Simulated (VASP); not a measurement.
Method: PBE GGA, VASP's PBE PAW potentials (set 64) (plane waves; VASP).

The input files of a VASP run:

**POSCAR**
```
Co(100) slab
1
    2.4922663286     0.0000000000     0.0000000000
    0.0000000000     4.0282941841     0.0000000000
    0.0000000000     0.0000000000    25.6858518331
Co
10
Direct
  0.5000000000   0.5000000000   0.3448566558
  0.0000000000   0.0000000000   0.3207671740
  0.0000000000   0.5000000000   0.4295190217
  0.5000000000   0.0000000000   0.4016335631
  0.5000000000   0.5000000000   0.5136209313
  0.0000000000   0.0000000000   0.4863790687
  0.0000000000   0.5000000000   0.5983664369
  0.5000000000   0.0000000000   0.5704809783
  0.5000000000   0.5000000000   0.6792328260
  0.0000000000   0.0000000000   0.6551433442
```

### INCAR
```
SYSTEM=Co(100) slab
PREC=Normal; ENCUT=400; LREAL=.FALSE.
LASPH=.TRUE.
EDIFF=1E-6; NELM=100; NELMIN=4
ALGO=Normal; LMAXMIX=4
ISMEAR=1; SIGMA=0.1
GGA=PE
ISPIN=2; MAGMOM=10*1.8
LWAVE=.FALSE.; LCHARG=.FALSE.; LORBIT=11
LVHAR=.TRUE.
DIPOL=0.5 0.5 0.5
LDIPOL=.TRUE.; IDIPOL=3
```

**KPOINTS**
```
Regular mesh
0
gamma
 11 7 1
```

POTCAR, in this order: Co (PBE.64 set). Program: vasp_std. Read from the step before: WAVECAR.

Output of the run:

### OUTCAR
```
 ion  position               nearest neighbor table
   1  0.500  0.500  0.345-   2 2.45   2 2.45   2 2.45   2 2.45   4 2.49   4 2.49   3 2.51   3 2.51
  LATTYP: Found a simple orthorhombic cell.
 ALAT       =     2.4922663286
 B/A-ratio  =     1.6163177016
 C/A-ratio  =    10.3062227092
 Subroutine PRICEL returns:
 Original cell was already a primitive cell.
 Subroutine GETGRP returns: Found  8 space group operations
The static configuration has the point symmetry C_2v.
 The point group associated with its full space group is D_2h.
The dynamic configuration has the point symmetry C_2v.
The overall configuration has the point symmetry C_2v.
 Subroutine INISYM returns: Found  8 space group operations
 Subroutine IBZKPT returns following result:
 Found     24 irreducible k-points:

 Following reciprocal coordinates:
            Coordinates               Weight
  0.000000  0.000000  0.000000      1.000000
  0.090909  0.000000  0.000000      2.000000
  0.181818  0.000000  0.000000      2.000000
  0.272727  0.000000  0.000000      2.000000
  0.363636  0.000000  0.000000      2.000000
  0.454545  0.000000  0.000000      2.000000
...
```

### OSZICAR
```
       N       E                     dE             d eps       ncg     rms          rms(c)
DAV:   1    -0.675421831569E+02   -0.67542E+02   -0.13061E-02  7915   0.258E+00    0.145E+00
DAV:   2    -0.679111128618E+02   -0.36893E+00   -0.70850E-01  7608   0.186E+01    0.905E+00
DAV:   3    -0.675306013941E+02    0.38051E+00   -0.58289E-01  7109   0.155E+01    0.909E-01
DAV:   4    -0.675316431934E+02   -0.10418E-02   -0.37282E-02  7912   0.199E+00    0.366E-01
DAV:   5    -0.675319963786E+02   -0.35319E-03   -0.45163E-03  6414   0.931E-01    0.343E-01
DAV:   6    -0.675317221956E+02    0.27418E-03   -0.13477E-03  6410   0.654E-01    0.109E-01
DAV:   7    -0.675317510155E+02   -0.28820E-04   -0.26743E-04  7117   0.250E-01    0.949E-02
DAV:   8    -0.675317249204E+02    0.26095E-04   -0.13238E-04  6697   0.220E-01    0.559E-02
DAV:   9    -0.675317270771E+02   -0.21567E-05   -0.24227E-05  7532   0.828E-02    0.412E-02
DAV:  10    -0.675317185511E+02    0.85260E-05   -0.15330E-05  8066   0.750E-02    0.162E-02
DAV:  11    -0.675317125232E+02    0.60278E-05   -0.49228E-06  5422   0.265E-02    0.754E-03
DAV:  12    -0.675317043863E+02    0.81369E-05   -0.14108E-06  3875   0.139E-02    0.310E-03
DAV:  13    -0.675317020329E+02    0.23534E-05   -0.35923E-07  3763   0.780E-03    0.379E-03
DAV:  14    -0.675317014983E+02    0.53463E-06   -0.16792E-07  3640   0.602E-03
   1 F= -.67531701E+02 E0= -.67532126E+02  d E =0.127427E-02  mag=    16.7649
```

File OUTCAR:
```
------------------------ aborting loop because EDIFF is reached ----------------------------------------
  FORCE on cell =-STRESS in cart. coord.  units (eV):
  Direction    XX          YY          ZZ          XY          YZ          ZX
  --------------------------------------------------------------------------------------
  Total       -3.5950715     -2.6976301     -0.7943874      0.0000000      0.0000000      0.0000000
  in kB      -22.3361599    -16.7603612     -4.9355248      0.0000000      0.0000000      0.0000000
  external PRESSURE =     -14.6773486 kB  Pullay stress =       0.0000000 kB
  volume of cell :      257.88
      direct lattice vectors                 reciprocal lattice vectors
     2.492266329  0.000000000  0.000000000     0.401241227  0.000000000  0.000000000
     0.000000000  4.028294184  0.000000000     0.000000000  0.248244034  0.000000000
     0.000000000  0.000000000 25.685851833     0.000000000  0.000000000  0.038931938
 POSITION                                       TOTAL-FORCE (eV/Angst)
 -----------------------------------------------------------------------------------
      1.24613      2.01415      8.85794         0.000000      0.000000      0.029148
      0.00000      0.00000      8.23918         0.000000      0.000000      0.013149
      0.00000      2.01415     11.03256         0.000000      0.000000      0.012879
      1.24613      0.00000     10.31630         0.000000      0.000000      0.005821
      1.24613      2.01415     13.19279         0.000000      0.000000      0.028295
      0.00000      0.00000     12.49306         0.000000      0.000000     -0.028295
      0.00000      2.01415     15.36955         0.000000      0.000000     -0.005821
      1.24613      0.00000     14.65329         0.000000      0.000000     -0.012879
      1.24613      2.01415     17.44667         0.000000      0.000000     -0.013149
      0.00000      0.00000     16.82791         0.000000      0.000000     -0.029148
 -----------------------------------------------------------------------------------
    total drift:                                0.000000     -0.000000      0.000000
  FREE ENERGIE OF THE ION-ELECTRON SYSTEM (eV)
  ---------------------------------------------------
  free  energy   TOTEN  =       -67.5317014983 eV

  energy  without entropy=      -67.5329757647  energy(sigma->0) =      -67.53212625

 total charge

# of ion       s       p       d       tot
------------------------------------------
    1        0.489   0.456   7.237   8.183
    2        0.489   0.383   7.235   8.107
    3        0.485   0.516   7.261   8.262
    4        0.492   0.528   7.265   8.285
    5        0.488   0.520   7.259   8.266
    6        0.488   0.520   7.259   8.266
    7        0.492   0.528   7.265   8.285
    8        0.485   0.516   7.261   8.262
    9        0.489   0.383   7.235   8.107
   10        0.489   0.456   7.237   8.183
--------------------------------------------------
tot          4.887   4.804  72.514  82.205

 magnetization (x)

# of ion       s       p       d       tot
------------------------------------------
    1       -0.013  -0.046   1.757   1.698
    2       -0.004  -0.033   1.842   1.806
    3       -0.013  -0.055   1.721   1.653
    4       -0.015  -0.053   1.730   1.661
    5       -0.014  -0.053   1.697   1.630
    6       -0.014  -0.053   1.697   1.630
    7       -0.015  -0.053   1.730   1.661
    8       -0.013  -0.055   1.721   1.653
    9       -0.004  -0.033   1.842   1.806
   10       -0.013  -0.046   1.757   1.698
--------------------------------------------------
tot         -0.119  -0.480  17.496  16.897
```
(Selected blocks of OUTCAR.)

The run did not end as a converged relaxation.

The cell is a thin slab with vacuum, built from Co (hcp): (100) face.
